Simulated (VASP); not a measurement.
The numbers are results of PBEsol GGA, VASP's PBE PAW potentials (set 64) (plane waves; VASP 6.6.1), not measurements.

The input files of a VASP run:

**POSCAR**
```
K
1.0
 -1.7548366474   1.7548366474   1.7548366474
  1.7548366474  -1.7548366474   1.7548366474
  1.7548366474   1.7548366474  -1.7548366474
K
1
Direct
  0.0000000000   0.0000000000   0.0000000000
```

INCAR:
```
PSTRESS=450
IBRION=2   ! conjugate gradients
SIGMA=0.1   ! width (eV)
ENCUT=500   ! plane-wave cut-off (eV)
EDIFFG=-0.02   ! ionic stop
LCHARG=.False.
LWAVE=.False.
SYSTEM=K
GGA=PS   ! PBEsol
ISIF=3
ALGO=Normal   ! blocked Davidson
LREAL=.False.   ! projection in real space or not
LASPH=.True.   ! aspherical one-centre terms
ISMEAR=1
EDIFF=1E-6   ! SCF stop (eV)
PREC=Accurate
NSW=40
NELM=100
```

File KPOINTS:
```
Automatic mesh
0
Gamma
15 15 15
0 0 0
```

POTCAR, in this order: K_sv (PBE.64 set). Program: vasp_std.

Output of the run:

**OSZICAR**
```
       N       E                     dE             d eps       ncg     rms          rms(c)
DAV:   1     0.511822756873E+02    0.51182E+02   -0.45382E+03  1920   0.100E+03
DAV:   2     0.171199885581E+01   -0.49470E+02   -0.49021E+02  2096   0.236E+02
DAV:   3     0.991483461573E+00   -0.72052E+00   -0.70575E+00  2920   0.288E+01
DAV:   4     0.980156795251E+00   -0.11327E-01   -0.11271E-01  2560   0.250E+00
DAV:   5     0.980052097909E+00   -0.10470E-03   -0.10470E-03  3064   0.144E-01    0.633E+00
DAV:   6     0.997565497465E+00    0.17513E-01   -0.70389E-02  2232   0.294E+00    0.425E+00
DAV:   7     0.989442647645E+00   -0.81228E-02   -0.59515E-02  2792   0.258E+00    0.106E+00
DAV:   8     0.990238996680E+00    0.79635E-03   -0.64807E-03  2000   0.942E-01    0.226E-01
DAV:   9     0.990247723126E+00    0.87264E-05   -0.19640E-04  3168   0.155E-01    0.908E-02
DAV:  10     0.990241867605E+00   -0.58555E-05   -0.68584E-06  2248   0.387E-02    0.133E-02
DAV:  11     0.990241952210E+00    0.84605E-07   -0.11685E-07  1608   0.461E-03
   1 F= 0.70614066E+01 E0= 0.70609182E+01  d E =0.706141E+01
       N       E                     dE             d eps       ncg     rms          rms(c)
DAV:   1    -0.511071919064E+01   -0.61010E+01   -0.18672E+02  2232   0.164E+02    0.298E+01
DAV:   2     0.137017901927E+01    0.64809E+01   -0.12193E+01  2112   0.402E+01    0.110E+01
DAV:   3     0.237381447377E+01    0.10036E+01   -0.35651E+00  2744   0.176E+01    0.678E+00
DAV:   4     0.236221755817E+01   -0.11597E-01   -0.35139E-01  2736   0.416E+00    0.268E+00
DAV:   5     0.231606852311E+01   -0.46149E-01   -0.44763E-02  2808   0.767E-01    0.102E+00
DAV:   6     0.229764491980E+01   -0.18424E-01   -0.17622E-02  2824   0.969E-01    0.147E-01
DAV:   7     0.229790729552E+01    0.26238E-03   -0.12417E-03  2920   0.302E-01    0.141E-01
DAV:   8     0.229792257036E+01    0.15275E-04   -0.35327E-05  2608   0.585E-02    0.477E-02
DAV:   9     0.229790018648E+01   -0.22384E-04   -0.21880E-05  2904   0.450E-02    0.113E-02
DAV:  10     0.229790058211E+01    0.39563E-06   -0.17924E-07  1008   0.567E-03
   2 F= 0.67676253E+01 E0= 0.67675703E+01  d E =-.293781E+00
```

OUTCAR:
```
------------------------ aborting loop because EDIFF is reached ----------------------------------------
  FORCE on cell =-STRESS in cart. coord.  units (eV):
  Direction    XX          YY          ZZ          XY          YZ          ZX
  --------------------------------------------------------------------------------------
  Total        4.4732417      4.4732417      4.4732417      0.0000000     -0.0000000      0.0000000
  in kB      450.3540811    450.3540811    450.3540811      0.0000000     -0.0000000      0.0000000
  external PRESSURE =       0.3540811 kB  Pullay stress =     450.0000000 kB
  volume of cell :       15.91
      direct lattice vectors                 reciprocal lattice vectors
    -1.584551233  1.584551233  1.584551233     0.000000000  0.315546755  0.315546755
     1.584551233 -1.584551233  1.584551233     0.315546755  0.000000000  0.315546755
     1.584551233  1.584551233 -1.584551233     0.315546755  0.315546755  0.000000000
 POSITION                                       TOTAL-FORCE (eV/Angst)
 -----------------------------------------------------------------------------------
      1.58455      1.58455      1.58455         0.000000      0.000000     -0.000000
 -----------------------------------------------------------------------------------
    total drift:                               -0.000000     -0.000000      0.000000
  FREE ENERGIE OF THE ION-ELECTRON SYSTEM (eV)
  ---------------------------------------------------
  free  energy   TOTEN  =         2.2979005821 eV

  energy  without entropy=        2.2977354100  energy(sigma->0) =        2.29784552
  enthalpy is  TOTEN    =         6.7676253345 eV   P V=        4.4697247524

 reached required accuracy - stopping structural energy minimisation
```
(Selected blocks of OUTCAR.)

CONTCAR:
```
K
   1.00000000000000
    -1.5845512330721196    1.5845512330721196    1.5845512330721196
     1.5845512330721196   -1.5845512330721196    1.5845512330721196
     1.5845512330721196    1.5845512330721196   -1.5845512330721196
  K
     1
Direct
     1.0000000000000000    1.0000000000000000    1.0000000000000000
```

**OUTCAR**
```
 val. band max:        6.9303084457   @ k =  -0.3333   0.4667   0.2000

 cond. band min:       6.9577418521   @ k =   0.1333   0.0667   0.0667


 Fermi energy:         6.9499870107

 k-point     1 :       0.0000    0.0000    0.0000
  band No.  band energies     occupation
      1     -27.2882      2.00000
      2      -7.9598      2.00000
      3      -7.9598      2.00000
      4      -7.9598      2.00000
      5       4.8382      2.00000
      6      11.4053      0.00000
      7      11.4053      0.00000
      8      11.4053      0.00000

 k-point     2 :       0.0667    0.0000    0.0000
  band No.  band energies     occupation
      1     -27.2382      2.00000
      2      -8.1883      2.00000
      3      -8.0170      2.00000
      4      -7.9658      2.00000
      5       5.1052      2.00000
      6      11.2114      0.00000
      7      11.3285      0.00000
      8      11.6460      0.00000

 k-point     3 :       0.1333    0.0000    0.0000
  band No.  band energies     occupation
      1     -27.0938      2.00000
      2      -8.8002      2.00000
      3      -8.1751      2.00000
      4      -7.9830      2.00000
      5       5.7869      2.00000
      6      10.7146      0.00000
      7      10.9917      0.00000
      8      12.3505      0.00000

 k-point     4 :       0.2000    0.0000    0.0000
  band No.  band energies     occupation
      1     -26.8720      2.00000
      2      -9.6327      2.00000
      3      -8.3984      2.00000
      4      -8.0089      2.00000
      5       6.5203      2.00000
      6      10.0854      0.00000
      7      10.5425      0.00000
      8      13.4687      0.00000

 k-point     5 :       0.2667    0.0000    0.0000
  band No.  band energies     occupation
      1     -26.6022      2.00000
      2     -10.5202      2.00000
      3      -8.6422      2.00000
      4      -8.0394      2.00000
      5       6.7407      2.01169
      6       9.4669      0.00000
      7      10.7051      0.00000
...
```

Energy and stress use the plane-wave basis of the starting cell.

The crystal is K in the bcc structure. This run relaxes it under an external pressure of 45 GPa, where bcc is hypothetical: real potassium leaves this structure at a lower pressure. It is a metal, and the small gap between the printed band edges comes from the finite k-mesh. Symmetry was kept, so distortions that lower it aren't found.
